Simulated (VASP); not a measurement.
Here is the system:

```
CELL_PARAMETERS angstrom
      0.00000     3.34157     3.34157
      3.34157     0.00000     3.34157
      3.34157     3.34157     0.00000
ATOMIC_POSITIONS crystal
  Sn 0.00000 0.00000 0.00000
  Sn 0.25000 0.25000 0.25000
```

Computed with AM05 GGA, VASP's PBE PAW potentials (set 64) (plane waves; VASP). Run with 520 eV cut-off, 10×10×10 Γ-centred mesh, first-order Methfessel-Paxton smearing of 0.10 eV, potentials Sn_d.

Unless said otherwise, spin-orbit coupling is left out, though it shifts the bands of the heavy elements here.

Problem. Predict the energy per atom (σ→0), pressure, band gap (on the k-mesh) with the smallest direct gap where there is one.

Solution. 
```yaml
band gap (on the k-mesh): none (metal, semimetal or under 0.01 eV)
energy per atom (σ→0): -3.953 eV/atom
pressure: -1.98 GPa
```

Only differences to runs with the same potentials and settings are physical.

The compound is Sn in the diamond structure, grey tin, stable below 13 °C. This cell is one point of a volume scan, at 1.06 of the reference volume.
